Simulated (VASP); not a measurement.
Input:

```
MgF2
1.0
    4.35498     0.00000     0.00000
    0.00000     4.35498     0.00000
    0.00000     0.00000     2.90494
Mg F
2 4
Direct
  0.00000   0.00000   0.00000
  0.50000   0.50000   0.50000
  0.30094   0.30094   0.00000
  0.80094   0.19906   0.50000
  0.19906   0.80094   0.50000
  0.69906   0.69906   0.00000
```

Calculation: PBE GGA, VASP's PBE PAW potentials (set 64) (plane waves; VASP 6.6.1). Run with 620 eV cut-off, 5×5×8 Γ-centred mesh, Gaussian smearing of 0.050 eV, potentials Mg F.

Energy and stress use the plane-wave basis of the starting cell.

The ions, cell shape and volume at an external pressure of 45.0 GPa are relaxed. Predict the relaxed structure.

```
MgF2
1.0
    4.26384     0.00000     0.00000
    0.00000     4.26384     0.00000
    0.00000     0.00000     2.84955
Mg F
2 4
Direct
  0.00000   0.00000   0.00000
  0.50000   0.50000   0.50000
  0.30066   0.30066   0.00000
  0.80066   0.19934   0.50000
  0.19934   0.80066   0.50000
  0.69934   0.69934   0.00000
```
Space group P4_2/mnm (136), at a tolerance of 0.03 Å.

How do energy and volume change from the first to the last step?

The energy (σ→0) changes by +127.7 meV/atom and the volume by -6.0 %, in 6 ionic steps.

The compound is MgF2 in the rutile structure. This run relaxes it under an external pressure of 45 GPa. Symmetry was kept, so distortions that lower it aren't found.
